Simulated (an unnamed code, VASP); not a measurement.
## One calculation of Sr3BN, two programs

Contents of INCAR:

```
SYSTEM = Sr3BN
PREC     = Accurate       ! precision mode
ENCUT    = 520            ! plane-wave cutoff, eV
EDIFF    = 1E-7           ! SCF threshold, eV
ISMEAR   = -1             ! smearing method
SIGMA    = 0.1            ! smearing width, eV
LREAL    = .FALSE.        ! projectors in reciprocal space
LASPH    = .TRUE.         ! aspherical terms in the spheres
NELM     = 60             ! most SCF steps
ALGO     = Normal         ! electronic algorithm
ISIF     = 2              ! what is computed and relaxed
LWAVE    = .FALSE.        ! write WAVECAR
LCHARG   = .FALSE.        ! write CHGCAR
GGA      = PE             ! functional
NBANDS   = 27             ! bands
```

The input KPOINTS:

```
Automatic mesh
0
G
  7 7 7
  0 0 0
```

File POSCAR:

```
Sr3BN
1.0
    4.9359970000      0.0000000000      0.0000000000
    0.0000000000      4.9359970000      0.0000000000
    0.0000000000      0.0000000000      4.9359970000
Sr B N
3 1 1
Direct
    0.0000000000      0.5000000000      0.5000000000
    0.5000000000      0.0000000000      0.5000000000
    0.5000000000      0.5000000000      0.0000000000
    0.5000000000      0.5000000000      0.5000000000
    0.0000000000      0.0000000000      0.0000000000
```

Input for the unnamed code:

```yaml
crystal:
  lattice:
    - [4.935997, 0.0, 0.0]
    - [0.0, 4.935997, 0.0]
    - [0.0, 0.0, 4.935997]
  atoms:
    - { symbol: Sr, position: [0.0, 0.5, 0.5] }
    - { symbol: Sr, position: [0.5, 0.0, 0.5] }
    - { symbol: Sr, position: [0.5, 0.5, 0.0] }
    - { symbol: B, position: [0.5, 0.5, 0.5] }
    - { symbol: "N", position: [0.0, 0.0, 0.0] }
  symmetry: { tolerance: 0.0003 }
kpoints:
  mp_grid: { grid: [7, 7, 7], shift: [0, 0, 0] }
  band_path:
    path:
      - [0.0, 0.0, 0.0]
      - [0.0, 0.5, 0.0]
      - [0.5, 0.5, 0.0]
      - [0.0, 0.0, 0.0]
      - [0.5, 0.5, 0.5]
      - [0.0, 0.5, 0.0]
    npoints: 10
magnetization:
  spin_polarized: false
scf:
  occupations: { method: fermi_dirac }
  lower_state_search: "off"
  max_iter: 200
hamiltonian:
  pseudopotentials: { kind: paw }
  xc: pbe
basis:
  ecutwfc: 420
  fft_grid_basis: typed
output:
  forces: true
  stress: true
  eigenvalues: true
  bader: true
  populations: true
  elf: true
  write_potential: true
  volumetric_format: npy
  dos:
    e_range: [-12, 8]
    de: 0.05
    projected: { site_lists: { B: [B], "N": ["N"], Sr: [Sr] } }
checkpoint:
  read: saved_state
```

Alike in both runs: task single point; functional PBE; k mesh 7 × 7 × 7; no spin polarisation.

```csv
,VASP,unnamed code
version,VASP 6.6.1,unnamed code
potentials or method,"VASP PAW PBE potentials, release 64 (Sr_sv, B, N)",PAW plane waves
plane-wave cutoff (eV),520,420
occupations,"fermi-dirac, width 0.1 eV",fermi-dirac
valence electrons in the cell,38,38
```

|  | VASP | unnamed code | unnamed code less VASP |
| --- | --- | --- | --- |
| pressure (GPa) | 8.4 | 8.1 | -0.29 |
